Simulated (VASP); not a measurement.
All values below come from PBE GGA, VASP's PBE PAW potentials (set 64) (plane waves; VASP 6.6.1).

The input files of a VASP run:

POSCAR:
```
AuZn
1
    3.1830936767     0.0000000000     0.0000000000
    0.0000000000     3.1830936767     0.0000000000
    0.0000000000     0.0000000000     3.1830936767
Zn Au
1 1
Direct
  0.5000000000   0.5000000000   0.5000000000
  0.0000000000   0.0000000000   0.0000000000
```

KPOINTS:
```
Automatic mesh
0
Gamma
10 10 10
0 0 0
```

### INCAR
```
! general
SYSTEM  = AuZn
PREC    = Accurate
ENCUT   = 530   ! plane-wave cut-off (eV)
LREAL   = .False.   ! projection in real space or not
LASPH   = .True.   ! aspherical one-centre terms

! electronic loop
EDIFF   = 1E-7   ! SCF stop (eV)
NELM    = 100
ALGO    = Normal   ! blocked Davidson
LMAXMIX = 6   ! l cut-off of mixed one-centre charges

! smearing
ISMEAR  = 1
SIGMA   = 0.1

! functional
GGA     = PE   ! PBE

! ions
IBRION  = 6
NSW     = 1
ISIF    = 3   ! ions, shape and volume
POTIM   = 0.015   ! step
NFREE   = 2

! output
LWAVE   = .False.
LCHARG  = .False.
```

POTCAR, in this order: Zn Au (PBE.64 set). Program: vasp_std.

The run wrote:

OSZICAR:
```
...
       N       E                     dE             d eps       ncg     rms          rms(c)
DAV:   1    -0.481962495097E+01   -0.70740E-01   -0.14514E+00 11173   0.111E+01    0.159E+00
DAV:   2    -0.477242096541E+01    0.47204E-01   -0.34909E-02 10737   0.317E+00    0.931E-01
DAV:   3    -0.474870758396E+01    0.23713E-01   -0.31062E-02 12330   0.288E+00    0.128E-01
DAV:   4    -0.474888930223E+01   -0.18172E-03   -0.26443E-03  9871   0.564E-01    0.888E-02
DAV:   5    -0.474888551995E+01    0.37823E-05   -0.37987E-05 12967   0.157E-01    0.219E-02
DAV:   6    -0.474888538029E+01    0.13966E-06   -0.54892E-06 12560   0.625E-02    0.370E-03
DAV:   7    -0.474888542622E+01   -0.45929E-07   -0.74557E-07 10234   0.101E-02
   9 F= -.47488854E+01 E0= -.47487259E+01  d E =-.478562E-03
       N       E                     dE             d eps       ncg     rms          rms(c)
DAV:   1    -0.478111721222E+01   -0.32232E-01   -0.13522E+00 11084   0.105E+01    0.106E+00
DAV:   2    -0.476030186488E+01    0.20815E-01   -0.18041E-02 10691   0.232E+00    0.640E-01
DAV:   3    -0.474866897304E+01    0.11633E-01   -0.15074E-02 12036   0.222E+00    0.816E-02
DAV:   4    -0.474879378563E+01   -0.12481E-03   -0.15456E-03 10235   0.413E-01    0.413E-02
DAV:   5    -0.474887187709E+01   -0.78091E-04   -0.47390E-05 11749   0.108E-01    0.574E-03
DAV:   6    -0.474888097216E+01   -0.90951E-05   -0.43271E-06 10980   0.290E-02    0.307E-03
DAV:   7    -0.474888389063E+01   -0.29185E-05   -0.12046E-07  7462   0.693E-03    0.708E-04
DAV:   8    -0.474888537889E+01   -0.14883E-05   -0.32998E-08  5205   0.210E-03    0.249E-04
DAV:   9    -0.474888538660E+01   -0.77134E-08   -0.61016E-09  5093   0.124E-03
  10 F= -.47488854E+01 E0= -.47487259E+01  d E =-.478530E-03
       N       E                     dE             d eps       ncg     rms          rms(c)
DAV:   1    -0.481959690876E+01   -0.70712E-01   -0.15009E+00 11014   0.113E+01    0.159E+00
DAV:   2    -0.477240239945E+01    0.47195E-01   -0.35415E-02 10618   0.317E+00    0.931E-01
DAV:   3    -0.474870687446E+01    0.23696E-01   -0.31215E-02 12222   0.288E+00    0.129E-01
DAV:   4    -0.474888924247E+01   -0.18237E-03   -0.26598E-03  9983   0.564E-01    0.890E-02
DAV:   5    -0.474888532362E+01    0.39189E-05   -0.37026E-05 12571   0.158E-01    0.225E-02
DAV:   6    -0.474888538274E+01   -0.59123E-07   -0.54323E-06 12540   0.630E-02    0.355E-03
DAV:   7    -0.474888542522E+01   -0.42483E-07   -0.74512E-07 10143   0.102E-02
  11 F= -.47488854E+01 E0= -.47487259E+01  d E =-.478554E-03
       N       E                     dE             d eps       ncg     rms          rms(c)
DAV:   1    -0.476719679177E+01   -0.18311E-01   -0.13362E+00 10873   0.103E+01    0.107E+00
DAV:   2    -0.475138338332E+01    0.15813E-01   -0.18732E-02 10568   0.236E+00    0.640E-01
DAV:   3    -0.474770164340E+01    0.36817E-02   -0.15391E-02 11778   0.220E+00    0.811E-02
DAV:   4    -0.474818024436E+01   -0.47860E-03   -0.15431E-03 10137   0.414E-01    0.467E-02
DAV:   5    -0.474881053736E+01   -0.63029E-03   -0.57096E-05 11621   0.116E-01    0.551E-03
DAV:   6    -0.474885772326E+01   -0.47186E-04   -0.51270E-06 10903   0.328E-02    0.298E-03
DAV:   7    -0.474887420585E+01   -0.16483E-04   -0.14967E-07  7569   0.644E-03    0.952E-04
DAV:   8    -0.474888513836E+01   -0.10933E-04   -0.34968E-08  5289   0.248E-03    0.225E-04
DAV:   9    -0.474888533434E+01   -0.19598E-06   -0.87897E-09  5072   0.146E-03    0.821E-05
DAV:  10    -0.474888540339E+01   -0.69049E-07   -0.11616E-09  4960   0.686E-04
  12 F= -.47488854E+01 E0= -.47487259E+01  d E =-.478529E-03
       N       E                     dE             d eps       ncg     rms          rms(c)
DAV:   1    -0.481960702801E+01   -0.70722E-01   -0.15025E+00 11328   0.113E+01    0.159E+00
DAV:   2    -0.477240781178E+01    0.47199E-01   -0.35241E-02 10484   0.317E+00    0.931E-01
DAV:   3    -0.474870738266E+01    0.23700E-01   -0.31236E-02 12219   0.288E+00    0.130E-01
DAV:   4    -0.474888932905E+01   -0.18195E-03   -0.26622E-03  9955   0.570E-01    0.895E-02
DAV:   5    -0.474888547802E+01    0.38510E-05   -0.38127E-05 12706   0.157E-01    0.231E-02
DAV:   6    -0.474888538141E+01    0.96619E-07   -0.55426E-06 12703   0.631E-02    0.375E-03
DAV:   7    -0.474888542482E+01   -0.43418E-07   -0.78187E-07 10311   0.107E-02
  13 F= -.47488854E+01 E0= -.47487259E+01  d E =-.478559E-03
       N       E                     dE             d eps       ncg     rms          rms(c)
DAV:   1    -0.475212626163E+01   -0.32409E-02   -0.17577E+00  4690   0.118E+01    0.711E-01
DAV:   2    -0.474750637553E+01    0.46199E-02   -0.12782E-02  4179   0.194E+00    0.440E-01
DAV:   3    -0.474893764488E+01   -0.14313E-02   -0.84818E-03  5178   0.166E+00    0.252E-02
DAV:   4    -0.474920412431E+01   -0.26648E-03   -0.87008E-04  4200   0.345E-01    0.158E-02
DAV:   5    -0.474929752978E+01   -0.93405E-04   -0.81414E-06  4721   0.358E-02    0.674E-03
DAV:   6    -0.474936110081E+01   -0.63571E-04   -0.73400E-07  4473   0.116E-02    0.108E-03
DAV:   7    -0.474936750093E+01   -0.64001E-05   -0.98981E-08  2408   0.478E-03    0.356E-04
DAV:   8    -0.474936795873E+01   -0.45781E-06   -0.18821E-08  2128   0.236E-03    0.127E-04
DAV:   9    -0.474936809612E+01   -0.13739E-06   -0.35885E-09  2086   0.814E-04    0.780E-05
DAV:  10    -0.474936816334E+01   -0.67219E-07   -0.87619E-10  2037   0.444E-04
  14 F= -.47493682E+01 E0= -.47492632E+01  d E =-.314751E-03
       N       E                     dE             d eps       ncg     rms          rms(c)
DAV:   1    -0.474906508482E+01    0.30301E-03   -0.32217E+00  4193   0.142E+01    0.745E-02
DAV:   2    -0.474937014013E+01   -0.30506E-03   -0.32563E-03  4284   0.655E-01    0.418E-02
DAV:   3    -0.474936827458E+01    0.18656E-05   -0.87312E-05  4593   0.885E-02    0.994E-03
DAV:   4    -0.474936811322E+01    0.16136E-06   -0.30776E-06  4765   0.374E-02    0.524E-03
DAV:   5    -0.474936819415E+01   -0.80935E-07   -0.11879E-06  4403   0.955E-03    0.782E-04
DAV:   6    -0.474936820143E+01   -0.72750E-08   -0.23515E-08  2198   0.260E-03
  15 F= -.47493682E+01 E0= -.47492633E+01  d E =-.314759E-03
       N       E                     dE             d eps       ncg     rms          rms(c)
DAV:   1    -0.474815989868E+01    0.12083E-02   -0.25295E+00  3794   0.124E+01    0.539E-02
DAV:   2    -0.474954849049E+01   -0.13886E-02   -0.14015E-02  4172   0.116E+00    0.669E-02
DAV:   3    -0.474959807450E+01   -0.49584E-04   -0.23113E-04  4564   0.124E-01    0.757E-02
DAV:   4    -0.474939946999E+01    0.19860E-03   -0.48755E-04  3885   0.127E-01    0.340E-02
DAV:   5    -0.474938362010E+01    0.15850E-04   -0.60073E-05  4207   0.479E-02    0.218E-02
DAV:   6    -0.474938336441E+01    0.25569E-06   -0.67343E-06  3997   0.185E-02    0.850E-03
DAV:   7    -0.474938323519E+01    0.12923E-06   -0.23586E-07  3919   0.426E-03    0.515E-03
DAV:   8    -0.474938319026E+01    0.44928E-07   -0.17991E-07  3043   0.382E-03
  16 F= -.47493832E+01 E0= -.47492783E+01  d E =-.314762E-03
       N       E                     dE             d eps       ncg     rms          rms(c)
DAV:   1    -0.474631922673E+01    0.30640E-02   -0.40695E+00  3780   0.114E+01    0.894E-02
DAV:   2    -0.474977786991E+01   -0.34586E-02   -0.35837E-02  4158   0.171E+00    0.106E-01
DAV:   3    -0.474997688325E+01   -0.19901E-03   -0.67225E-04  4256   0.198E-01    0.128E-01
DAV:   4    -0.474938943657E+01    0.58745E-03   -0.23106E-03  3885   0.278E-01    0.273E-02
DAV:   5    -0.474939387320E+01   -0.44366E-05   -0.52967E-05  4452   0.534E-02    0.199E-02
DAV:   6    -0.474938320002E+01    0.10673E-04   -0.47129E-05  3955   0.371E-02    0.421E-03
DAV:   7    -0.474938326858E+01   -0.68553E-07   -0.12567E-06  4341   0.876E-03    0.273E-03
DAV:   8    -0.474938319236E+01    0.76213E-07   -0.12538E-07  2219   0.267E-03
  17 F= -.47493832E+01 E0= -.47492783E+01  d E =-.314752E-03
```

OUTCAR:
```
------------------------ aborting loop because EDIFF is reached ----------------------------------------
  FORCE on cell =-STRESS in cart. coord.  units (eV):
  Direction    XX          YY          ZZ          XY          YZ          ZX
  --------------------------------------------------------------------------------------
  Total        0.0630983      0.0653196      0.0653196      0.0000000      0.0000000      0.0000000
  in kB        3.1345861      3.2449330      3.2449330      0.0000000      0.0000000      0.0000000
  external PRESSURE =       3.2081507 kB  Pullay stress =       0.0000000 kB
  volume of cell :       32.25
      direct lattice vectors                 reciprocal lattice vectors
     3.183093677  0.000000000  0.000000000     0.314159777  0.000000000  0.000000000
     0.000000000  3.183093677  0.000000000     0.000000000  0.314159777  0.000000000
     0.000000000  0.000000000  3.183093677     0.000000000  0.000000000  0.314159777
 POSITION                                       TOTAL-FORCE (eV/Angst)
 -----------------------------------------------------------------------------------
      1.59155      1.59155      1.59155        -0.045038      0.000000     -0.000000
     -0.01500      0.00000      0.00000         0.045038     -0.000000      0.000000
 -----------------------------------------------------------------------------------
    total drift:                               -0.000539      0.000000      0.000000
  FREE ENERGIE OF THE ION-ELECTRON SYSTEM (eV)
  ---------------------------------------------------
  free  energy   TOTEN  =        -4.7493831924 eV

  energy  without entropy=       -4.7490684402  energy(sigma->0) =       -4.74927827

   1 f  =    3.900718 THz    24.508937 2PiTHz  130.113962 cm-1    16.132068 meV
             X         Y         Z           dx          dy          dz
      1.591547  1.591547  1.591547    -0.868840   -0.000000   -0.000000
      0.000000  0.000000  0.000000     0.495093    0.000000    0.000000

   2 f  =    3.900718 THz    24.508937 2PiTHz  130.113962 cm-1    16.132068 meV
             X         Y         Z           dx          dy          dz
      1.591547  1.591547  1.591547     0.000000   -0.868840   -0.000000
      0.000000  0.000000  0.000000     0.000000    0.495093    0.000000

   3 f  =    3.900718 THz    24.508937 2PiTHz  130.113962 cm-1    16.132068 meV
             X         Y         Z           dx          dy          dz
      1.591547  1.591547  1.591547     0.000000    0.000000   -0.868840
      0.000000  0.000000  0.000000    -0.000000    0.000000    0.495093

   4 f/i=    0.018646 THz     0.117157 2PiTHz    0.621967 cm-1     0.077114 meV
             X         Y         Z           dx          dy          dz
      1.591547  1.591547  1.591547     0.000000    0.374407   -0.323939
      0.000000  0.000000  0.000000     0.000000    0.657048   -0.568481

   5 f/i=    0.018646 THz     0.117157 2PiTHz    0.621967 cm-1     0.077114 meV
             X         Y         Z           dx          dy          dz
      1.591547  1.591547  1.591547    -0.495093   -0.000000   -0.000000
      0.000000  0.000000  0.000000    -0.868840    0.000000    0.000000

   6 f/i=    0.018646 THz     0.117157 2PiTHz    0.621967 cm-1     0.077114 meV
             X         Y         Z           dx          dy          dz
      1.591547  1.591547  1.591547     0.000000    0.323939    0.374407
      0.000000  0.000000  0.000000     0.000000    0.568481    0.657048

 ELASTIC MODULI CONTR FROM IONIC RELAXATION (kBar)
 Direction    XX          YY          ZZ          XY          YZ          ZX
 --------------------------------------------------------------------------------
 XX           0.0000      0.0000      0.0000      0.0000      0.0000      0.0000
 YY           0.0000      0.0000      0.0000      0.0000      0.0000      0.0000
 ZZ           0.0000      0.0000      0.0000      0.0000      0.0000      0.0000
 XY           0.0000      0.0000      0.0000      0.0000      0.0000      0.0000
 YZ           0.0000      0.0000      0.0000      0.0000      0.0000      0.0000
 ZX           0.0000      0.0000      0.0000      0.0000      0.0000      0.0000
 --------------------------------------------------------------------------------

 TOTAL ELASTIC MODULI (kBar)
 Direction    XX          YY          ZZ          XY          YZ          ZX
 --------------------------------------------------------------------------------
 XX        1058.9074   1268.4881   1268.4881     -0.0000      0.0000      0.0000
 YY        1268.4881   1058.9074   1268.4881      0.0000     -0.0000      0.0000
 ZZ        1268.4881   1268.4881   1058.9074      0.0000     -0.0000      0.0000
 XY          -0.0000      0.0000      0.0000    382.9210      0.0000      0.0000
 YZ           0.0000     -0.0000     -0.0000      0.0000    382.9210      0.0000
 ZX           0.0000      0.0000      0.0000      0.0000      0.0000    382.9210
 --------------------------------------------------------------------------------
```
(Selected blocks of OUTCAR.)

Finite-difference elastic constants of metals are sensitive to mesh and smearing; shear constants can be off by tens of GPa. Here C11 (106 GPa) comes out below C12 (127 GPa), which would make the cubic crystal mechanically unstable. Only one mesh (10×10×10) and one smearing were run, so this may be a numerical artefact and doesn't show that CsCl-type AuZn is unstable.

The compound is AuZn in the CsCl type structure. It was relaxed first. The electron count is odd and the run is not spin-polarised, which forces a metal.
